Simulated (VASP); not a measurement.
OSZICAR of a VASP run on BaSrTi2O6:

**OSZICAR**
```
       N       E                     dE             d eps       ncg     rms          rms(c)
DAV:   1    -0.155229738629E+03   -0.15523E+03   -0.24820E-05  3168   0.354E-02    0.104E-01
DAV:   2    -0.155250239090E+03   -0.20500E-01   -0.61040E-03  3520   0.588E-01    0.861E-01
DAV:   3    -0.155228925073E+03    0.21314E-01   -0.34436E-03  3376   0.517E-01    0.209E-01
DAV:   4    -0.155229481122E+03   -0.55605E-03   -0.70635E-04  3072   0.984E-02    0.825E-02
DAV:   5    -0.155229584822E+03   -0.10370E-03   -0.71479E-05  3224   0.438E-02    0.123E-02
DAV:   6    -0.155229629407E+03   -0.44585E-04   -0.21786E-05  2680   0.193E-02    0.832E-03
DAV:   7    -0.155229631371E+03   -0.19642E-05   -0.10866E-06  1872   0.452E-03    0.340E-03
DAV:   8    -0.155229631901E+03   -0.52959E-06   -0.35036E-07  1536   0.257E-03
   1 F= -.15522963E+03 E0= -.15522820E+03  d E =-.430407E-02
```

Which electronic solver shows in the log?

It is blocked Davidson (ALGO = Normal, or the opening steps of other solvers). The INCAR had ALGO = Normal.

Can the final energy be trusted as converged?

The calculation finished and met its thresholds. It stopped with EDIFF = 1E-6, NELM = 100 (PBE GGA, plane waves, VASP's PBE PAW potentials (set 64)).

The cell is a stack of two materials on one in-plane lattice.
